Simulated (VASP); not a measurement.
Level of theory: PBEsol GGA, VASP's PBE PAW potentials (set 64) (plane waves; VASP).

The input files of a VASP run:

**INCAR**
```
ALGO = Normal
EDIFF = 1E-6
EDIFFG = -0.02
ENCUT = 500
GGA = PS
IBRION = 2
ISIF = 3
ISMEAR = 0
LASPH = .TRUE.
LCHARG = .FALSE.
LMAXMIX = 4
LREAL = .FALSE.
LWAVE = .FALSE.
NELM = 100
NSW = 40
PREC = Accurate
SIGMA = 0.05
SYSTEM = TlBr
```

### POSCAR
```
TlBr
1
    3.9104677491     0.0000000000     0.0000000000
    0.0000000000     3.9104677491     0.0000000000
    0.0000000000     0.0000000000     3.9104677491
Tl Br
1 1
Direct
  0.0000000000   0.0000000000   0.0000000000
  0.5000000000   0.5000000000   0.5000000000
```

**KPOINTS**
```
Automatic mesh
0
Gamma
7 7 7
0 0 0
```

POTCAR, in this order: Tl_d Br (PBE.64 set). Program: vasp_std.

Q: What will the output report for the number of irreducible k-points (NKPTS), largest plane-wave count, number of space-group operations, FFT grid (NGX, NGY, NGZ)?

A: 
The number of irreducible k-points (NKPTS) is 20, the largest plane-wave count is 1530 and the number of space-group operations comes out as 48. The FFT grid (NGX, NGY, NGZ) comes out as 30 × 30 × 30.

The compound is TlBr in the CsCl type structure. It was relaxed first, which changed the volume by -6 %.
